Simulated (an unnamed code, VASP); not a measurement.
# ZnW (W-Zn stack, (111) layers) in two plane-wave programs, part 2 of 2

Wanted: the spread between two codes on one cell, functional and k mesh. The cell is taken from a series of runs on this material, whose earlier steps may have relaxed, scaled, displaced or heated it; both programs get it as it stands.

VASP 6.6.1 and the unnamed code.

So far: Starting point; VASP: zone-centre phonons, PBEsol.

**3. The unnamed code: zone-centre phonons, PBEsol**

Level of this step: the unnamed code beside VASP: Kohn-Sham DFT, plane waves, PBEsol (unnamed code).

The unnamed code runs on its PAW soft_1 files.

The same cell, functional, mesh and smearing now go to the unnamed code, which takes its cutoff from its data sets.

The input, input.yaml:

```yaml
crystal:
  lattice:
    - [2.631160064, 0.0, 0.0]
    - [-1.315580032, 2.2786514568, 0.0]
    - [0.0, 0.0, 28.3331198725]
  atoms:
    - { symbol: W, position: [0.0, 0.0, 0.1923142922] }
    - { symbol: Zn, position: [0.3333333333, 0.6666666667, 0.2759207648] }
  periodic: [true, true, false]
kpoints:
  mp_grid: { grid: [8, 8, 1] }
hamiltonian:
  xc: pbesol
  pseudopotentials: { kind: paw, paw: { folder: soft_1 }, xc_functional: pbe }
scf:
  occupations: { method: methfessel_paxton, width: 0.2 }
output:
  eigenvalues: true
phonons:
  method: dfpt
  qmesh: [2, 2, 1]
  temperatures: { t_max: 1000, t_step: 50 }
  qpath:
    path:
      - [0.0, 0.0, 0.0]
      - [0.5, 0.0, 0.0]
      - [0.33333333, 0.33333333, 0.0]
      - [0.0, 0.0, 0.0]
    npoints: 10
```

On the command line:

```console
> dft run input.yaml --threads 4 --pin off --max-ram 20480MiB --backend cpu --events-out ev --progress --plain --runs-dir out
```

Numbers of over 12 decimals in the logs are rounded to 6 here.

The program printed:

```text
Engine: dft, aarch64-unknown-linux-gnu
Pseudopotentials: kind: paw
Pseudopotential: W, paw, valence charge 14, recommended cutoff 420 eV (normal), soft_1/W.paw
Pseudopotential: Zn, paw, valence charge 12, recommended cutoff 420 eV (normal), soft_1/Zn.paw
Functional definition: PBEsol
  exchange = pbesol_x
  correlation = pbesol_c
Crystal: 2 atoms, lattice volume = 169.871 Å³
Basis set: ecut = 420 eV, 3425 PW (Γ), exchange–correlation on 36×36×384 points (8 copies of the dense FFT grid, shifted against one another)
Bands: 17, of which v1, the nominal top of the filled ones, is band 13 counted from 1 (12 counted from 0)
Symmetry: 6 space group operations
k-points: 10 of 64 (time reversal used)
Non-local potential: W, projectors of the file, l = 0: 3, l = 1: 2, l = 2: 2, l = 3: 1
Non-local potential: Zn, projectors of the file, l = 0: 2, l = 1: 2, l = 2: 3, l = 3: 1
PAW form: soft (Blöchl's): semilocal exchange-correlation on the pseudo side does not see the compensation charge
PAW frozen core: W, regenerated for the run's functional, and the local potential with it (the file was generated under x = pbe(κ = 0.804, μ = 0.219515), c = pbe(β = 0.066725))
PAW frozen core: Zn, regenerated for the run's functional, and the local potential with it (the file was generated under x = pbe(κ = 0.804, μ = 0.219515), c = pbe(β = 0.066725))
PAW one-centre angular grid: W, 590 points (default); XC on 64 Gauss nodes
PAW one-centre angular grid: Zn, 590 points (default); XC on 64 Gauss nodes
Initial density: superposition of atomic densities (neutral atoms: chi_scale 0, normalization atom)
Initial wavefunctions: pseudopotential atomic-orbital guess
Functional: x = pbesol(κ = 0.804, μ = 0.123457), c = pbesol(β = 0.046)
SCF iter   1: F=—  HF=-13537.834949 eV  |F-HF|=—  |Δ(HF+E_count)|=         —  Δρ=3.91e-2  dr2=1.47e1  ethr=3.10e-3  ⟨swp⟩=14.8  Hψ=1795  notcnv=0
preconditioner: auto → LDOS  [insulator: Δε(μ)=0.210 eV  Ē_g=7.202 eV  σ=0.200 eV  W_gap=0.65  n_scr=16 (ndim 8)  ℏωp=12.1 eV  f_vac=0.751  D(μ)=0.78/eV (n_scr^D=8)  ε∞_Penn≈3.8  β→1.0]
SCF iter   2: F=—  HF=-13539.291882 eV  |F-HF|=—  |Δ(HF+E_count)|=    1.46e0  S|Δr|=    0.00e0  Δρ=6.85e-2  dr2=2.79e1  ethr=3.10e-3  ⟨swp⟩=5.7  Hψ=659  notcnv=0  defer=1
SCF iter   3: F=—  HF=-13536.704179 eV  |F-HF|=—  |Δ(HF+E_count)|=    2.59e0  S|Δr|=    0.00e0  Δρ=2.65e-2  dr2=2.37e0  ethr=3.10e-3  ⟨swp⟩=4.9  Hψ=586  notcnv=0
SCF iter   4: F=—  HF=-13536.442302 eV  |F-HF|=—  |Δ(HF+E_count)|=   2.62e-1  S|Δr|=    0.00e0  Δρ=1.42e-2  dr2=6.31e-1  ethr=3.10e-3  ⟨swp⟩=2.9  Hψ=466  notcnv=0
SCF iter   5: F=—  HF=-13536.347641 eV  |F-HF|=—  |Δ(HF+E_count)|=   9.47e-2  S|Δr|=    0.00e0  Δρ=4.80e-3  dr2=2.52e-1  ethr=2.43e-3  ⟨swp⟩=2.5  Hψ=404  notcnv=0
SCF iter   6: F=—  HF=-13536.323557 eV  |F-HF|=—  |Δ(HF+E_count)|=   2.41e-2  S|Δr|=    0.00e0  Δρ=1.12e-3  dr2=2.13e-3  ethr=9.70e-4  ⟨swp⟩=2.5  Hψ=286  notcnv=0
SCF iter   7: F=—  HF=-13536.326043 eV  |F-HF|=—  |Δ(HF+E_count)|=   2.49e-3  S|Δr|=    0.00e0  Δρ=1.06e-3  dr2=4.43e-3  ethr=8.19e-6  ⟨swp⟩=3.9  Hψ=529  notcnv=0
SCF iter   8: F=—  HF=-13536.325506 eV  |F-HF|=—  |Δ(HF+E_count)|=   5.37e-4  S|Δr|=    0.00e0  Δρ=1.79e-4  dr2=4.99e-5  ethr=8.19e-6  ⟨swp⟩=2.6  Hψ=278  notcnv=0
SCF iter   9: F=—  HF=-13536.325502 eV  |F-HF|=—  |Δ(HF+E_count)|=   4.12e-6  S|Δr|=    0.00e0  Δρ=9.68e-5  dr2=3.74e-5  ethr=1.92e-7  ⟨swp⟩=3.7  Hψ=437  notcnv=0
SCF iter  10: F=—  HF=-13536.325499 eV  |F-HF|=—  |Δ(HF+E_count)|=   2.20e-6  S|Δr|=    0.00e0  Δρ=1.12e-5  dr2=1.10e-6  ethr=1.44e-7  ⟨swp⟩=2.1  Hψ=269  notcnv=0
SCF iter  11: F=—  HF=-13536.325499 eV  |F-HF|=—  |Δ(HF+E_count)|=   3.92e-7  S|Δr|=    0.00e0  Δρ=3.32e-6  dr2=1.15e-8  ethr=4.23e-9  ⟨swp⟩=4.0  Hψ=389  notcnv=0
SCF iter  12: F=—  HF=-13536.325499 eV  |F-HF|=—  |Δ(HF+E_count)|=   5.94e-8  S|Δr|=    0.00e0  Δρ=7.75e-7  dr2=7.81e-10  ethr=4.41e-11  ⟨swp⟩=3.8  Hψ=439  notcnv=0
SCF iter  13: F=—  HF=-13536.325499 eV  |F-HF|=—  |Δ(HF+E_count)|=   1.05e-8  S|Δr|=    0.00e0  Δρ=2.20e-7  dr2=1.26e-10  ethr=3.01e-12  ⟨swp⟩=3.4  Hψ=380  notcnv=0
SCF iter  14: F=-13536.325499 eV  HF=-13536.325499 eV  |F-HF|=1.62e-10  |Δ(HF+E_count)|=   2.07e-9  S|Δr|=    0.00e0  Δρ=5.45e-8  dr2=4.89e-12  ethr=1.00e-12  ⟨swp⟩=14.3  Hψ=1816  notcnv=0
SCF 1 converged in 14 iterations: F = -13536.325499 eV  dr2 = 4.89e-12
  greatest PAW one-centre occupation: 0.999 electrons in one spin orbital (limit 2), on the W atom at site 0 (counted from 0), in its partial waves of l = 0
phonons: the bands overlap, so this run is a metal and interpolates without the dipole-dipole term. If the crystal is really an insulator or semiconductor, its LO-TO splitting is missing
NSCF: frozen V_eff on 10 k-points
WARN: eigensolver did not converge (k=4): 1 band(s) unlocked after 2 eigensolves, warm-restarted (20 sweeps on the last) at ethr=1.12e-12 eV (storage-precision floor; scheduled 1.00e-12 eV) (lowest unlocked band 16, counted from 0; max residual 3.23e-4 eV among the unlocked bands, 3.23e-4 eV over every band; other slots of this pass that fall short are told together in one closing line; warning suppressed until the next SCF loop or pass starts)
NSCF: frozen V_eff on 21 k-points
DFPT response loops at q = (0, 0, 0) (fractional): preconditioner auto → none (partly filled bands, converged f_vac=0.755); β = 0.50; Broyden in place of MSR1
NSCF: frozen V_eff on 42 k-points
DFPT response loops at q = (0, -0.5, 0) (fractional): mixed as the last ones told, above
SCF converged after 14 iterations
Stability not checked: this state was not tested for a lower state beside it, because cold or Methfessel-Paxton smearing, or corrected tetrahedra, fill the levels in a way that the test cannot read (fill_not_monotonic; see scf.lower_state_search)
Free energy (F): -13536.325499 eV
Harris-Foulkes:  -13536.325499 eV  (|F-HF|=1.62e-10)
Internal energy: -13536.322342 eV  (E = F + TS)
E sigma→0 (E₀):  -13536.324710 eV
Entropy (-TS):   -0.003157 eV (-1.578 meV/atom)
Fermi energy:    -5.338557 eV
--- Per-component energies (eV) ---
  E_band       = -608.729349
  E_kinetic    = 570.778070
  E_local      = -59789.806400  (includes V_loc(G=0)·N_el)
  E_nonlocal   = 795.949358
  E_hartree    = 29338.636355
  E_xc         = -342.921433
  E_vxc        = -281.462673  (∫ρ·V_xc dr)
  E_paw        = -10309.600701  (= ΣΔE_a)
  E_vpaw       = -581.460143  (= ΣTr[D̂ρ^β])
  E_aug_tail   = -0.000092  (compensation charges beyond the density's cutoff)
  E_ewald      = 26199.623286
  E_core_change = 1.019214  (= ΣΔE_core)
  E_smearing   = -0.003157  (= −TS)
  E_closure    = 0.000000  (closes the sum)
  Σ components = -13536.325499   (vs F -13536.325499, Δ=0.00e0)
--- Band table (eV; the first three rows and the last of 10) ---
  k-point 0: bands = [... 9 lower, -12.1733, -11.2482, -7.4052, -5.7154, -5.4502, -5.4502, -1.3389, -1.3389]
  k-point 1: bands = [... 9 lower, -12.1936, -10.6766, -6.9606, -6.1055, -5.9330, -4.7130, -1.8499, -1.6053]
  k-point 2: bands = [... 9 lower, -12.0430, -9.5359, -6.7820, -6.5406, -5.5714, -2.6546, -2.1876, -1.5214]
  k-point 9: bands = [... 9 lower, -8.0972, -7.7429, -6.2711, -5.4368, -5.2907, -2.5446, -1.8679, 0.4032]
--- Phonons (Γ-DFPT): 4 representative perturbations + reference (Σ response iterations 16) ---
  ASR residual: 1.050e-4 → 0.000e0 eV/Å²; symmetrization residual: 1.535e-6 eV/Å²
  ASR residual per site (eV/Å²): 2.17e-5 1.05e-4
  Γ frequencies (cm⁻¹): 0.00 0.00 0.00 74.16 74.16 156.58
--- Phonons (arbitrary-q DFPT): 2 irreducible q on the 2×2×1 mesh ---
  q = [0.0000, 0.0000, 0.0000] (star 1, of the zone-centre solve; hermiticity 7.06e-7, symmetrization 1.04e-12): -0.00 -0.00 0.00 74.16 74.16 156.58
  q = [0.0000, -0.5000, 0.0000] (star 3, 6 solved perturbations on 21 of 64 k-point pairs; hermiticity 8.28e-7, symmetrization 5.66e-10): 54.86 114.21 121.94 125.11 205.31 239.23
  sum rule: each row above includes the acoustic sum rule's correction from the zone centre's row sums; it moved no ω² by more than (0.66 cm⁻¹)²
  mesh force constants: q→R imaginary residual 9.92e-18; ASR residual 1.050e-4 → 0.000e0 eV/Å²; symmetrization residual 2.132e-14 eV/Å²
  interpolated dispersion: 31 rows × 6 modes
  density of states and harmonic sums: on the 28×28×1 q-mesh, interpolated from the force constants of a 2×2×1 supercell (no non-analytic term)
  largest difference from the sums on the solved wave vectors: F 1.29e-1 eV, S 1.81e-4 and C_V 5.24e-5 eV/K
  zero-point energy: 0.047469 eV/cell   skipped modes (ω ≤ 0): 16, of them read as no rigid motion or as one in doubt: 13 (1.378e-1 modes/cell left out, lowest -17.48 cm⁻¹)   left out of the sums: 2.36e-2 of the cell's modes: C_V's classical limit lies that fraction below 3 k_B per atom; for a crystal, a wire or a layer, F and S can be off by more, and a phonons.interpolated_qmesh denser along its periods is the remedy for the sampling
```

Elapsed: 21 s, on 4 threads of Arm Neoverse V1, shared host; peak memory 0.66 GiB.

Reading the cycles: dr2 is the Hartree energy of the density residual (eV), the measure of convergence; HF is the Harris–Foulkes estimate of the energy, which meets the free energy F at convergence.

**4. Differences**

Known differences besides the potentials themselves: the unnamed code cuts the interaction across the vacuum, VASP repeats the sheet without a dipole correction; VASP's run holds the zone centre alone; the data sets hold 26 valence electrons in the unnamed code (on its PAW soft_1 files) and 18 in VASP; the cutoff is 420 eV in the unnamed code and 600 eV in VASP; the unnamed code makes its cores anew for this functional, VASP keeps those of its PBE data sets. Total energies have different zeros and are not compared.

Compared:

| quantity | unnamed code | VASP | difference |
| --- | --- | --- | --- |
| optical mode 1 to 2 (cm⁻¹) | 74.2 | 74.9 | -1.05 % |
| optical mode 3 (cm⁻¹) | 156.6 | 157.3 | -0.44 % |

Modes are paired by rising frequency, not by their patterns, so a pair may set unlike modes beside each other; they are those without the splitting of longitudinal modes. Where the cell holds vacuum, a pressure given here is an average over it and none of the material.

**5. What came out**

```
r.m.s. difference of the optical zone-centre modes, each program's sorted by frequency (zone-centre phonons, PBEsol) : 0.76 cm⁻¹
difference in optical mode 1 to 2 (zone-centre phonons, PBEsol)                                                      : -1.0 %
```

What this shows: The r.m.s. difference of the optical zone-centre modes, each program's sorted by frequency is 0.76 cm⁻¹ (zone-centre phonons, PBEsol). The data sets hold unlike numbers of valence electrons (26 in the unnamed code and 18 in VASP), so part of the differences may come from the potentials. Among the rows given in per cent, the largest difference of the zone-centre phonons, PBEsol pair is in optical mode 1 to 2, -1.0 %. Such differences can come from data sets, numerical settings and the points named under the comparisons, not from the functional's error against experiment.

[Lines on the potential files, build, host, timing and source positions are cut from VASP's logs without a mark.]

[Logs are printed without paths, hosts, clocks, repeated set-up lines and the standing remarks that a program may print on its own settings, such as how far it seeks lower states.]

[Hosts, paths, dates, database ids (printed as entryN), source tags and the programs' standing remarks are cut or masked in the printed files.]

[VASP runs that did not converge can be left out without a line of their own.]
